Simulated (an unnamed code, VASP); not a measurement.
# SiO2 (amorphous SiO2.00) in two plane-wave programs, part 2 of 2

Aim: how closely do two programs agree when they are given the same cell, functional and k mesh? Of the first pair: The structure shown is the start of the unnamed-code relaxation below; VASP solves that cell, so the two are compared at the walk's first step.

VASP 6.6.1 and the unnamed code.

So far: The starting structure; the unnamed code: relaxation, PBE.

## Step 3: VASP: single point, PBE, start cell, pair 1

Level of this step: PBE; plane waves and PAW (Si, O) (VASP).

The same cell, functional, mesh and smearing now go to VASP, with its own data sets.

Lines of VASP's logs that name or quote its potential files are left out.

Contents of INCAR:

```
SYSTEM = SiO2
PREC = Accurate
ENCUT = 520
EDIFF = 1E-06
NELM = 120
ISMEAR = -1
SIGMA = 0.025
LREAL = Auto
ALGO = Normal
GGA = PE
NBANDS = 296
LORBIT = 11
LWAVE = .FALSE.
LCHARG = .FALSE.
ISIF = 2
LASPH = .TRUE.
GGA_COMPAT = .FALSE.
EFERMI = MIDGAP
NCORE = 2
```

Contents of POSCAR:

```
SiO2
1.0
   10.9231700000      0.0000000000      0.0000000000
    0.0000000000     10.9231700000      0.0000000000
    0.0000000000      0.0000000000     10.9231700000
Si O
29 58
Direct
    0.1461114310      0.3325042089      0.4353406566
    0.3334471587      0.9777473023      0.3945924123
    0.3484702701      0.8161183979      0.1677809647
    0.0252399258      0.5270539596      0.8500920520
    0.9247590214      0.7366909057      0.4903887791
    0.5452721142      0.4621369071      0.0860098305
    0.5707592210      0.1151131036      0.7799292696
    0.7402887623      0.2075679496      0.5850224797
    0.4639495678      0.6917680490      0.9663495121
    0.9558305876      0.0410320447      0.1427058262
    0.0132836896      0.5626388677      0.3077403355
    0.8940444944      0.7101235264      0.9847507637
    0.1330840772      0.6816610929      0.6586824155
    0.0632691792      0.9752663375      0.4744227179
    0.9938598411      0.2978897152      0.6721583570
    0.5725718816      0.2033475630      0.9813268493
    0.3555927446      0.5404108880      0.2400402081
    0.6962081520      0.8531772370      0.3919924344
    0.0712339000      0.7954375882      0.1651718320
    0.1063061364      0.4516271375      0.1056195225
    0.1790780515      0.1977997230      0.1823737981
    0.3953156455      0.6976546186      0.6875385076
    0.2986129484      0.5129463333      0.5232363865
    0.0292863702      0.0429087893      0.7393458126
    0.5017957241      0.9197787822      0.5859013455
    0.9051310197      0.9597488641      0.8902177665
    0.8347027465      0.0906788048      0.3607927003
    0.6698238698      0.6922074819      0.1484276085
    0.4251879262      0.0815239532      0.1730266946
    0.7463767386      0.1880955803      0.4402201925
    0.6011167088      0.9317258635      0.4764734047
    0.5891238532      0.7465323711      0.0342116803
    0.4111718485      0.0858358883      0.3225986595
    0.0123132754      0.8431526745      0.4327681433
    0.0015013957      0.4252977844      0.7435387346
    0.3775643884      0.9851444224      0.5385799177
    0.4613129705      0.7061594757      0.8182697880
    0.0335708407      0.7347317674      0.0325088779
    0.0810295912      0.6892321551      0.2696469981
    0.4875599299      0.7735574929      0.5994505258
    0.8436287268      0.2776483383      0.6566683481
    0.0922900587      0.9838718980      0.6203418971
    0.9491109266      0.0711331967      0.4541721863
    0.8752221196      0.0262103400      0.7540942785
    0.8837269767      0.0427256923      0.0121759526
    0.0972062139      0.0810845203      0.1447015839
    0.1691084182      0.5856999388      0.5498495400
    0.8812277022      0.1409480947      0.2298508583
    0.8456611039      0.8249802942      0.9002331741
    0.1107279297      0.3055981002      0.1111398980
    0.1030286995      0.4721980890      0.9607833623
    0.1785287604      0.2345930714      0.3288971974
    0.2585421631      0.7641279958      0.6750970643
    0.0432475188      0.2877736042      0.5335355945
    0.1177497009      0.6269425451      0.7940643604
    0.0571628932      0.1892674013      0.7517414816
    0.0569157122      0.9624312356      0.8626433535
    0.8961775748      0.5868809146      0.8986219202
    0.6153067287      0.1981109879      0.6576387624
    0.4274217100      0.9419335230      0.1264193453
    0.3141121121      0.1715619184      0.1263003322
    0.2662963224      0.3661574433      0.5198216269
    0.7640639118      0.9672924618      0.3248232885
    0.5496298236      0.1398495125      0.1129525586
    0.4726741413      0.5418665094      0.9829564128
    0.6743005922      0.1278017279      0.8914994457
    0.1855596864      0.0066555771      0.4001677169
    0.6500127710      0.5437432540      0.1551381147
    0.9908204303      0.7212466711      0.6246355225
    0.3583666646      0.8492772702      0.3268922849
    0.5411890504      0.9837254204      0.7178502211
    0.2025419361      0.8561617186      0.1601275088
    0.9796789760      0.4997267277      0.1747844261
    0.3894565405      0.5559924454      0.6340192453
    0.2266466603      0.5119301448      0.1692823603
    0.4475715383      0.4289780348      0.1952912936
    0.3465294415      0.7633681431      0.0172477404
    0.9643629093      0.8995740248      0.1921511796
    0.8126120897      0.7057200428      0.1082195004
    0.3504660277      0.5414636960      0.3883762681
    0.6038173900      0.3451195944      0.0129907344
    0.0907428887      0.4537235986      0.3719066901
    0.6530979560      0.7606033780      0.2826102679
    0.7844609211      0.7866672404      0.4942429716
    0.4064570999      0.6743005922      0.2058193729
    0.4666685587      0.1841040650      0.8666531785
    0.9144415037      0.6097131144      0.4100366469
```

Contents of KPOINTS:

```
Automatic mesh
0
Gamma
1 1 1
0 0 0
```

Potentials, in the order of the species: Si and O (PBE family, release 64).

Launch:

```console
$ mpirun -np 8 vasp_gam
```

Numbers of over 12 decimals in the logs are rounded to 6 here.

Output:

```text
[banner, memory and clock lines left out]
running    8 mpi-ranks, on    1 nodes
[...]
LDA part: xc-table for (Slater+PW92), standard interpolation
 POSCAR, INCAR and KPOINTS ok, starting setup
[...]
entering main loop
       N       E                     dE             d eps       ncg     rms          rms(c)
DAV:   1     0.423140669697E+04    0.42314E+04   -0.27230E+05   616   0.151E+03
DAV:   2    -0.389470119083E+03   -0.46209E+04   -0.44715E+04   736   0.370E+02
DAV:   3    -0.756249488077E+03   -0.36678E+03   -0.36453E+03   712   0.111E+02
DAV:   4    -0.763841616219E+03   -0.75921E+01   -0.75617E+01   712   0.173E+01
[...]
DAV:  19    -0.672289039612E+03    0.36788E-05   -0.99032E-06   664   0.996E-03    0.120E-02
DAV:  20    -0.672289037059E+03    0.25525E-05   -0.39614E-06   584   0.619E-03    0.488E-03
DAV:  21    -0.672289036921E+03    0.13864E-06   -0.39824E-06   648   0.535E-03
   1 F= -.67228904E+03 E0= -.67228904E+03  d E =-.847991E-16
```

OUTCAR, selected parts (step 3):

```text
  Total       24.2641492     32.2222904     15.6735887     10.3764248    -22.7379499    -10.8097637
  in kB       29.8283735     39.6114656     19.2678364     12.7559335    -27.9521880    -13.2886452
  external PRESSURE =      29.5692252 kB  Pullay stress =       0.0000000 kB

 POSITION                                       TOTAL-FORCE (eV/Angst)
 -----------------------------------------------------------------------------------
      1.59600      3.63200      4.75530         0.156128     -0.067425     -0.107284
      3.64230     10.68010      4.31020         0.150859     -0.330664     -0.141314
      3.80640      8.91460      1.83270        -0.046932     -0.074351     -0.111916
      0.27570      5.75710      9.28570         0.017397      0.044879      0.091142
     10.10130      8.04700      5.35660         0.044153      0.083796      0.025641
      5.95610      5.04800      0.93950        -0.226662      0.138390     -0.029561
      6.23450      1.25740      8.51930        -0.354854     -0.098122      0.241148
      8.08630      2.26730      6.39030        -0.033673      0.555524      0.085276
      5.06780      7.55630     10.55560        -0.360902      0.102829      0.179216
     10.44070      0.44820      1.55880         0.148431     -0.108416     -0.093767
      0.14510      6.14580      3.36150         0.189610      0.071900     -0.169525
      9.76580      7.75680     10.75660         0.062748      0.003912      0.124150
      1.45370      7.44590      7.19490         0.087408     -0.036839     -0.070176
      0.69110     10.65300      5.18220         0.168184     -0.072532     -0.107496
[...]
-----------------------------------------------------------------------------------
    total drift:                                0.024258      0.026689      0.017836

  FREE ENERGIE OF THE ION-ELECTRON SYSTEM (eV)
  ---------------------------------------------------
  free  energy   TOTEN  =      -672.2890369205 eV

  energy  without entropy=     -672.2890369205  energy(sigma->0) =     -672.28903692

[... 3 further parts left out ...]
[key lines of the parts left out:]
E-fermi :   2.1519
```

The run ends at a pressure of 2.96 GPa, with forces up to 0.56 eV/Å.

## Step 4: Side by side

Known differences besides the potentials themselves: the cutoff is 420 eV in the unnamed code and 520 eV in VASP (PREC = Accurate, projectors in real space). Total energies have different zeros and are not compared.

Forces on 9 of the 87 atoms, those with the largest forces and the largest differences (eV/Å; atoms numbered as in POSCAR):

| atom | unnamed code x, y, z | VASP x, y, z |
| --- | --- | --- |
| Si7 | -0.348, -0.076, 0.329 | -0.355, -0.098, 0.241 |
| Si8 | -0.014, 0.543, 0.086 | -0.034, 0.556, 0.085 |
| Si24 | 0.369, 0.072, -0.161 | 0.433, 0.098, -0.186 |
| O30 | -0.165, -0.048, 0.507 | -0.147, -0.067, 0.462 |
| O41 | -0.357, -0.279, -0.158 | -0.295, -0.266, -0.147 |
| O44 | 0.128, -0.059, -0.008 | 0.062, -0.039, -0.066 |
| O57 | -0.220, 0.103, -0.034 | -0.146, 0.063, 0.020 |
| O59 | 0.264, -0.080, -0.398 | 0.222, -0.101, -0.360 |
| O70 | -0.075, 0.375, 0.383 | -0.066, 0.321, 0.348 |

The forces differ by 25 meV/Å r.m.s., which is 20.1 % of the r.m.s. force of 0.125 eV/Å (both taken over all components).

## Step 5: unnamed code: relaxation, PBE

This run makes the geometry at which the two programs are then compared. The cell compared in this pair holds 1440.05 Å³, against 1303.31 Å³ for the pair before.

The structure compared here is the end of the unnamed-code relaxation.

This is the run of step 2 again, met here at its other cell.

## Step 6: VASP: single point, PBE, relaxed cell, pair 2

The same cell, functional, mesh and smearing now go to VASP, with its own data sets.

INCAR, as its differences from that of step 3:

```diff
@@ -2,3 +2,3 @@
 PREC = Accurate
-ENCUT = 520
+ENCUT = 600
 EDIFF = 1E-06
```

Contents of POSCAR:

```
SiO2
1.0
   11.6073710000      0.2433790000     -0.3451700000
    0.2433790000     11.5288880000     -0.4567060000
   -0.3451700000     -0.4567060000     10.7936390000
Si O
29 58
Direct
    0.1455100000      0.3520700000      0.4353800000
    0.3381900000      0.9847800000      0.3884700000
    0.3326300000      0.8183800000      0.1545200000
    0.0254100000      0.5338600000      0.8344000000
    0.9532500000      0.7473400000      0.5035500000
    0.5409400000      0.4676300000      0.0794700000
    0.5823600000      0.1032100000      0.7924900000
    0.7881100000      0.1513500000      0.6466700000
    0.4646100000      0.6867600000      0.9668300000
    0.9382800000      0.0396700000      0.1592100000
    0.0312800000      0.5776500000      0.3035900000
    0.8899100000      0.7245600000      0.9597900000
    0.1486500000      0.6820800000      0.6748400000
    0.0821600000      0.9713700000      0.4809600000
    0.9964900000      0.3049700000      0.6589300000
    0.5405800000      0.1995500000      0.9897000000
    0.3414200000      0.5481200000      0.2279600000
    0.7202000000      0.8227500000      0.4033700000
    0.0698100000      0.7973600000      0.1629000000
    0.0988500000      0.4491400000      0.0965600000
    0.1493700000      0.2067200000      0.1815600000
    0.3976500000      0.7064600000      0.6940500000
    0.2969000000      0.5276900000      0.5150900000
    0.0365200000      0.0673900000      0.7415200000
    0.5131400000      0.9094600000      0.5794400000
    0.9090800000      0.9742600000      0.8881500000
    0.8391500000      0.0493000000      0.3864400000
    0.6809400000      0.6786000000      0.1351100000
    0.3795200000      0.0806100000      0.1590500000
    0.7631900000      0.1035400000      0.5027000000
    0.6106900000      0.8744800000      0.4790300000
    0.5737700000      0.7400100000      0.0572500000
    0.3784700000      0.0922500000      0.3123800000
    0.0324400000      0.8426900000      0.4475400000
    0.9931200000      0.4340400000      0.7244100000
    0.4127200000      0.9953300000      0.5226500000
    0.4792300000      0.7036100000      0.8199800000
    0.0169000000      0.7389500000      0.0291100000
    0.0885700000      0.6958400000      0.2615600000
    0.4602400000      0.7883300000      0.6067200000
    0.8622700000      0.2655700000      0.6460700000
    0.1007900000      0.9931900000      0.6336200000
    0.9722500000      0.0581200000      0.4461200000
    0.8801000000      0.0556400000      0.7402300000
    0.8773100000      0.0438900000      0.0167300000
    0.0560300000      0.1065700000      0.1707200000
    0.1793600000      0.6081700000      0.5450800000
    0.8446900000      0.1057200000      0.2528000000
    0.8630100000      0.8438800000      0.8785200000
    0.0921000000      0.3105100000      0.1039400000
    0.0783000000      0.4688600000      0.9514600000
    0.1743400000      0.2501400000      0.3284600000
    0.2632600000      0.7584700000      0.7128700000
    0.0530600000      0.3030700000      0.5257800000
    0.1304800000      0.6065300000      0.7913700000
    0.0604100000      0.2044800000      0.7455400000
    0.0456500000      0.9954100000      0.8658500000
    0.9060900000      0.6122000000      0.8592600000
    0.6691000000      0.1740100000      0.7122200000
    0.3863200000      0.9459800000      0.1089900000
    0.2626700000      0.1548500000      0.1137500000
    0.2608500000      0.3917900000      0.5217500000
    0.7810200000      0.9272100000      0.3429500000
    0.4841800000      0.1511600000      0.1068700000
    0.4744900000      0.5435700000      0.9731300000
    0.6456100000      0.1056800000      0.9358800000
    0.1991100000      0.9986400000      0.4197000000
    0.6588500000      0.5378800000      0.1299400000
    0.0178100000      0.7379100000      0.6422700000
    0.3624800000      0.8628200000      0.3112700000
    0.5631500000      0.9796800000      0.7110800000
    0.1909500000      0.8508100000      0.1463400000
    0.9883100000      0.5142300000      0.1681300000
    0.3927300000      0.5739700000      0.6230300000
    0.2231200000      0.4955200000      0.1543700000
    0.4516800000      0.4604300000      0.1894000000
    0.3489700000      0.7578100000      0.0043700000
    0.9728200000      0.9057300000      0.1933300000
    0.7952900000      0.7069700000      0.0603100000
    0.3359100000      0.5412300000      0.3776200000
    0.5764800000      0.3343400000      0.0248700000
    0.0955100000      0.4656600000      0.3666600000
    0.6933300000      0.7285800000      0.2834900000
    0.8164100000      0.7839000000      0.5134500000
    0.3609600000      0.6785300000      0.2006400000
    0.4711900000      0.1838000000      0.8458600000
    0.9446700000      0.6292300000      0.4092900000
```

KPOINTS is that of step 3.

Launch:

```console
$ mpirun -np 8 vasp_gam
```

Output:

```text
[... set-up lines as in an earlier step ...]
 entering main loop
       N       E                     dE             d eps       ncg     rms          rms(c)
DAV:   1     0.464405187315E+04    0.46441E+04   -0.28620E+05   608   0.167E+03
DAV:   2    -0.318682042448E+03   -0.49627E+04   -0.48081E+04   736   0.383E+02
DAV:   3    -0.758033445365E+03   -0.43935E+03   -0.43674E+03   696   0.122E+02
DAV:   4    -0.767843354928E+03   -0.98099E+01   -0.97697E+01   704   0.195E+01
[...]
DAV:  17    -0.676232655476E+03    0.32346E-05   -0.14779E-04   704   0.299E-02    0.244E-02
DAV:  18    -0.676232650022E+03    0.54545E-05   -0.43794E-05   672   0.183E-02    0.154E-02
DAV:  19    -0.676232650680E+03   -0.65859E-06   -0.77832E-06   656   0.759E-03
   1 F= -.67623265E+03 E0= -.67623265E+03  d E =0.000000E+00
```

Hardware: 8 MPI ranks of AMD EPYC 7R43 (Zen 3), shared host.

Parts of OUTCAR (step 6):

```text
  Total       -0.6025374     -0.5097312     -0.6971379      0.0155515      0.2874544     -0.2811886
  in kB       -0.6703746     -0.5671196     -0.7756257      0.0173024      0.3198176     -0.3128465
  external PRESSURE =      -0.6710400 kB  Pullay stress =       0.0000000 kB

 POSITION                                       TOTAL-FORCE (eV/Angst)
 -----------------------------------------------------------------------------------
      1.62439      3.89555      4.48832        -0.028073     -0.041679     -0.000146
      4.03108     11.25831      3.62652        -0.028551      0.045594      0.055755
      4.00680      9.44540      1.17926        -0.001210      0.011065      0.010592
      0.13686      5.77992      8.75362        -0.005732     -0.034826     -0.005431
     11.07280      8.61803      4.76479        -0.013056     -0.019456      0.014102
      6.36527      5.48661      0.45748         0.031837     -0.072054      0.006639
      6.51124      0.96970      8.30570         0.014095     -0.040747     -0.081277
      8.96151      1.64137      6.63877        -0.025604      0.019695     -0.004471
      5.22632      7.58910      9.96160         0.033029     -0.012038     -0.054524
[...]
4.54804      7.92450      7.03142         0.043352      0.003372     -0.001908
      3.39686      5.92069      5.21622         0.042911     -0.023668     -0.019268
      0.18435      0.44716      7.96032         0.050483      0.003945      0.016470
      5.97754     10.34532      5.66179         0.034555     -0.007142      0.015015
[...]
-----------------------------------------------------------------------------------
    total drift:                                0.014357      0.022856     -0.004942

  FREE ENERGIE OF THE ION-ELECTRON SYSTEM (eV)
  ---------------------------------------------------
  free  energy   TOTEN  =      -676.2326506802 eV

  energy  without entropy=     -676.2326506802  energy(sigma->0) =     -676.23265068

[... 1 part as in an earlier step ...]

[... 2 further parts left out ...]
[key lines of the parts left out:]
E-fermi :   1.9961
```

The run ends at a pressure of -0.07 GPa, with forces up to 0.10 eV/Å.

## Step 7: Differences

What differs besides the data sets and the points named for the pairs above, as far as they apply: the cutoff is 420 eV in the unnamed code and 600 eV in VASP (PREC = Accurate, projectors in real space). Total energies have different zeros and are not compared.

The two programs side by side:

| quantity | unnamed code | VASP | difference |
| --- | --- | --- | --- |
| pressure (GPa) | -0.01 | -0.07 | +0.06 |
| gap on the k mesh (eV) | 3.046 | 3.015 | +0.031 |

Forces on 7 of the 87 atoms, those with the largest forces and the largest differences (eV/Å; atoms numbered as in POSCAR):

| atom | unnamed code x, y, z | VASP x, y, z |
| --- | --- | --- |
| Si2 | 0.008, -0.007, -0.006 | -0.029, 0.046, 0.056 |
| Si6 | -0.013, 0.004, 0.010 | 0.032, -0.072, 0.007 |
| Si7 | -0.001, -0.015, -0.009 | 0.014, -0.041, -0.081 |
| Si16 | 0.003, -0.010, 0.000 | 0.018, 0.033, 0.069 |
| Si28 | 0.007, 0.002, 0.000 | 0.067, 0.017, 0.038 |
| O66 | 0.016, 0.000, 0.012 | 0.074, -0.033, 0.045 |
| O86 | -0.017, 0.014, -0.006 | -0.088, 0.042, -0.022 |

The forces differ by 23 meV/Å r.m.s., where the r.m.s. force is 0.006 eV/Å in the unnamed code and 0.023 eV/Å in VASP: the atoms lie near their places of rest in the unnamed code, so a percentage would say little (all taken over all components). A gap on the mesh is an upper bound, since the band edges may lie between its points.

## Step 8: What came out

```
r.m.s. force difference (single point, PBE, start cell, pair 1)   : 25 meV/Å
r.m.s. force difference (single point, PBE, relaxed cell, pair 2) : 23 meV/Å
```

In words: The r.m.s. force difference is 25 meV/Å (single point, PBE, start cell, pair 1), beyond the 12 meV/Å picked in this series as the mark of a large difference. What causes the difference of the single point, PBE, start cell, pair 1 pair stays open here. What causes the difference of the single point, PBE, relaxed cell, pair 2 pair stays open here. How closely two codes agree says nothing of how well the functional describes the real material.

[Lines on the potential files, build, host, timing and source positions are cut from VASP's logs without a mark.]

[Logs are printed without paths, hosts, clocks, repeated set-up lines and the standing remarks that a program may print on its own settings, such as how far it seeks lower states.]

[Hosts, paths, dates, database ids (printed as entryN), source tags and the programs' standing remarks are cut or masked in the printed files.]

[VASP runs that did not converge can be left out without a line of their own.]
